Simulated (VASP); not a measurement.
VASP runs on PtCl2 (space group Pnnm) share one base input (LDA (Ceperley-Alder, Perdew-Zunger), plane waves, VASP's LDA PAW potentials (set 64)) and change the settings named in each case.

KPOINTS:
```
K-points
0
gamma
  6 2 7
```

**POSCAR**
```
PtCl2
1
    3.7622800000     0.0000000000     0.0000000000
    0.0000000000    11.2088000000     0.0000000000
    0.0000000000     0.0000000000     3.4315700000
Pt Cl
2 4
Direct
  0.0000000000   0.0000000000   0.5000000000
  0.5000000000   0.5000000000   0.0000000000
  0.8889000000   0.8666500000   0.0000000000
  0.1111000000   0.1333500000   0.0000000000
  0.3889000000   0.6333500000   0.5000000000
  0.6111000000   0.3666500000   0.5000000000
```

INCAR:
```
SYSTEM  =  PtCl2
PREC  =  Accurate; ENCUT  =  300; LREAL  =  .FALSE.
LASPH  =  .TRUE.
EDIFF  =  1E-6; NELM  =  100; ALGO  =  Normal
LMAXMIX  =  6
ISMEAR  =  -1; SIGMA  =  0.02
ISIF  =  2
LWAVE  =  .FALSE.; LCHARG  =  .FALSE.
```

POTCAR, in this order: Pt Cl (LDA.64 set). Program: vasp_std.

| change | E(σ→0) (eV/atom) | pressure (GPa) |
|---|---|---|
| base run | -4.2928 | -4.55 |
| GGA = PS, POTCAR Pt Cl (PBE.64 set) | … | … |
| GGA_COMPAT = .FALSE., LNONCOLLINEAR = .TRUE., LSORBIT = .TRUE., MAGMOM = 0.0 0.0 0.0 0.0 0.0 0.0 0.0 0.0 0.0 0.0 0.0 0.0 0.0 0.0 0.0 0.0 0.0 0.0, program vasp_ncl | -4.4177 | -4.14 |
| KPOINTS 1×1×1 Γ-centred mesh | … | … |

Task: Complete the blanks.

Result: 
- KPOINTS 1×1×1 Γ-centred mesh, E(σ→0) (eV/atom): -3.8612
- KPOINTS 1×1×1 Γ-centred mesh, pressure (GPa): -3.14
- GGA = PS, POTCAR Pt Cl (PBE.64 set), E(σ→0) (eV/atom): -3.9554
- GGA = PS, POTCAR Pt Cl (PBE.64 set), pressure (GPa): -2.36

Energies of different potentials or functionals have different zeros.

The structure comes from a computed database's PtCl2 entry; how it stands against other phases isn't given here. The cell was not relaxed at this level.
